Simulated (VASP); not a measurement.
The input files of a VASP run:

### POSCAR
```
GaSe
1
    1.8870900000     1.0895120000     8.7047000000
   -1.8870900000     1.0895120000     8.7047000000
    0.0000000000    -2.1790240000     8.7047000000
Ga Se
2 2
Direct
  0.9531900000   0.9531900000   0.9531900000
  0.0464630000   0.0464630000   0.0464630000
  0.2423330000   0.2423330000   0.2423330000
  0.4240270000   0.4240270000   0.4240270000
```

### KPOINTS
```
Automatic mesh
0
Gamma
5 5 5
0 0 0
```

### INCAR
```
SYSTEM = GaSe
PREC = Accurate
ENCUT = 400
EDIFF = 1E-6
NELM = 100
ALGO = Normal
LREAL = .FALSE.
LASPH = .TRUE.
ISMEAR = 0
SIGMA = 0.05
GGA = PE
LMAXMIX = 4
LWAVE = .FALSE.
LCHARG = .FALSE.
ISIF = 2
NBANDS = 17
```

POTCAR, in this order: Ga_d Se (PBE.64 set). Program: vasp_std.

Problem. What happens when VASP runs on this input?

Solution. There is a fault: NBANDS is too small to hold all electrons. VASP stops with an error: The number of bands is not sufficient to hold all electrons. I am sorry, but this calculation does not make sense. If you want to calculate only selected states, you need to set either EFERMI or EREF. EREF specifies around which energy states are supposed to be calculated. I found NBANDS = 17, NELECT = 38. ----> I REFUSE TO CONTINUE WITH THIS SICK JOB ... BYE!!! <----

standard output:
```
 POSCAR found type information on POSCAR GaSe
 POSCAR found :  2 types and       4 ions
 Reading from existing POTCAR
 Reading from existing POTCAR
 LDA part: xc-table for (Slater+PW92), standard interpolation

 -----------------------------------------------------------------------------
|                                                                             |
|     EEEEEEE  RRRRRR   RRRRRR   OOOOOOO  RRRRRR      ###     ###     ###     |
|     E        R     R  R     R  O     O  R     R     ###     ###     ###     |
|     E        R     R  R     R  O     O  R     R     ###     ###     ###     |
|     EEEEE    RRRRRR   RRRRRR   O     O  RRRRRR       #       #       #      |
|     E        R   R    R   R    O     O  R   R                               |
|     E        R    R   R    R   O     O  R    R      ###     ###     ###     |
|     EEEEEEE  R     R  R     R  OOOOOOO  R     R     ###     ###     ###     |
|                                                                             |
|     The number of bands is not sufficient to hold all electrons. I am       |
|     sorry, but this calculation does not make sense. If you want to         |
|     calculate only selected states, you need to set either EFERMI or        |
|     EREF. EREF specifies around which energy states are supposed to be      |
|     calculated.                                                             |
|     I found NBANDS = 17, NELECT = 38.                                       |
|                                                                             |
|       ---->  I REFUSE TO CONTINUE WITH THIS SICK JOB ... BYE!!! <----       |
|                                                                             |
 -----------------------------------------------------------------------------
```

To mend it, remove NBANDS.

The mended run (PBE GGA, plane waves, VASP's PBE PAW potentials (set 64)) converges, and its OSZICAR ends with
```
   1 F= -.15118478E+02 E0= -.15118478E+02  d E =-.137676E-15
```

The structure comes from a computed database's GaSe entry (R3m); how it stands against other phases isn't given here. The cell was not relaxed at this level.
